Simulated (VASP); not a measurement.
Calculation: PBE GGA, VASP's PBE PAW potentials (set 64) (plane waves; VASP 6.6.1).

Input for VASP

POSCAR:
```
V
1.0
 -1.4342087699   1.4342087699   1.4939674686
  1.4342087699  -1.4342087699   1.4939674686
  1.4342087699   1.4342087699  -1.4939674686
V
1
Cart
  0.0000000000   0.0000000000   0.0000000000
```

### INCAR
```
EDIFF  =  1E-7   ! SCF stop (eV)
SIGMA  =  0.1   ! width (eV)
LASPH  =  T   ! aspherical one-centre terms
LCHARG  =  F
ENCUT  =  480   ! plane-wave cut-off (eV)
LWAVE  =  F
LREAL  =  F   ! projection in real space or not
PREC  =  Accurate
NELM  =  100   ! most electronic steps
ALGO  =  Normal
LMAXMIX  =  4   ! l cut-off of mixed one-centre charges
GGA  =  PE
SYSTEM  =  V
ISIF  =  2
ISMEAR  =  1   ! Methfessel-Paxton
```

### KPOINTS
```
Automatic mesh
0
Gamma
16 16 16
0 0 0
```

POTCAR, in this order: V_sv (PBE.64 set). Program: vasp_std.

What VASP printed:

OSZICAR:
```
       N       E                     dE             d eps       ncg     rms          rms(c)
DAV:   1     0.810585148808E+02    0.81059E+02   -0.70226E+03  6990   0.136E+03
DAV:   2    -0.877556925988E+01   -0.89834E+02   -0.87893E+02  7184   0.358E+02
DAV:   3    -0.101251180406E+02   -0.13495E+01   -0.13264E+01  7212   0.517E+01
DAV:   4    -0.101323369026E+02   -0.72189E-02   -0.72185E-02  7072   0.414E+00
DAV:   5    -0.101324239557E+02   -0.87053E-04   -0.87053E-04  7208   0.436E-01    0.209E+01
DAV:   6    -0.894477935168E+01    0.11876E+01   -0.43956E+00  7008   0.323E+01    0.316E+00
DAV:   7    -0.892060417866E+01    0.24175E-01   -0.37585E-02  7092   0.239E+00    0.125E+00
DAV:   8    -0.891325053140E+01    0.73536E-02   -0.74852E-03  7000   0.157E+00    0.106E-01
DAV:   9    -0.891322642747E+01    0.24104E-04   -0.28371E-04  7072   0.277E-01    0.318E-02
DAV:  10    -0.891323096923E+01   -0.45418E-05   -0.11924E-05  7032   0.469E-02    0.159E-03
DAV:  11    -0.891323156069E+01   -0.59146E-06   -0.55549E-08  3862   0.394E-03    0.558E-04
DAV:  12    -0.891323176691E+01   -0.20622E-06   -0.11282E-08  3510   0.184E-03    0.168E-04
DAV:  13    -0.891323178730E+01   -0.20395E-07   -0.17474E-09  3508   0.789E-04
   1 F= -.89132318E+01 E0= -.89131196E+01  d E =-.336711E-03
```

**OUTCAR**
```
------------------------ aborting loop because EDIFF is reached ----------------------------------------
  FORCE on cell =-STRESS in cart. coord.  units (eV):
  Direction    XX          YY          ZZ          XY          YZ          ZX
  --------------------------------------------------------------------------------------
  Total        1.6694243      1.6694243      1.1984141      0.0000000      0.0000000      0.0000000
  in kB      217.5962667    217.5962667    156.2038006      0.0000000      0.0000000      0.0000000
  external PRESSURE =     197.1321113 kB  Pullay stress =       0.0000000 kB
  volume of cell :       12.29
      direct lattice vectors                 reciprocal lattice vectors
    -1.434208770  1.434208770  1.493967469     0.000000000  0.348624280  0.334679309
     1.434208770 -1.434208770  1.493967469     0.348624280  0.000000000  0.334679309
     1.434208770  1.434208770 -1.493967469     0.348624280  0.348624280  0.000000000
 POSITION                                       TOTAL-FORCE (eV/Angst)
 -----------------------------------------------------------------------------------
      0.00000      0.00000      0.00000         0.000000     -0.000000     -0.000000
 -----------------------------------------------------------------------------------
    total drift:                                0.000000      0.000000      0.000000
  FREE ENERGIE OF THE ION-ELECTRON SYSTEM (eV)
  ---------------------------------------------------
  free  energy   TOTEN  =        -8.9132317873 eV

  energy  without entropy=       -8.9128950768  energy(sigma->0) =       -8.91311955
```
(Selected blocks of OUTCAR.)

The compound is V in the bcc structure. This cell was strained or had an atom moved on purpose. The run is not spin-polarised, so no magnetic state was tried.
